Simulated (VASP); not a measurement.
PtS2 (space group P-3m1): the measured cell of entry 1537200 of the Crystallography Open Database is

```xyz
3
Lattice="3.5432 0.0000 0.0000 -1.7716 3.0685 0.0000 0.0000 0.0000 5.0388" Properties=species:S:1:pos:R:3 pbc="T T T"
Pt     0.0000     0.0000     0.0000
S      0.0000     2.0457     1.1438
S      1.7716     1.0228     3.8950
```

These are SCAN meta-GGA, VASP's PBE PAW potentials (set 64) (plane waves; VASP) values and carry that method's errors. Settings: 400 eV cut-off, 8×8×5 Γ-centred mesh, tetrahedra with Blöchl corrections, potentials Pt S.

The calculation is for a static lattice at zero pressure; the measurement, whose temperature isn't given here, holds thermal and zero-point expansion. The entry's conditions were not checked, so it may have been measured under pressure.

**Question.** How far does the relaxed conventional cell lie from the measured one?

**Answer.** 
```tsv
	measured	computed	difference
a (Å)	3.543	3.526	-0.5 %
c (Å)	5.039	5.477	+8.7 %
V (Å³/atom)	18.26	19.66	+7.7 %
```
A miss this large can also come from another phase, state or cell setting, or from a fault of the measured value.

The structure comes from a measured PtS2 entry (P-3m1) of the Crystallography Open Database, whose conditions weren't checked. It was relaxed first, which changed the volume by +8 %. Symmetry was kept, so distortions that lower it aren't found.
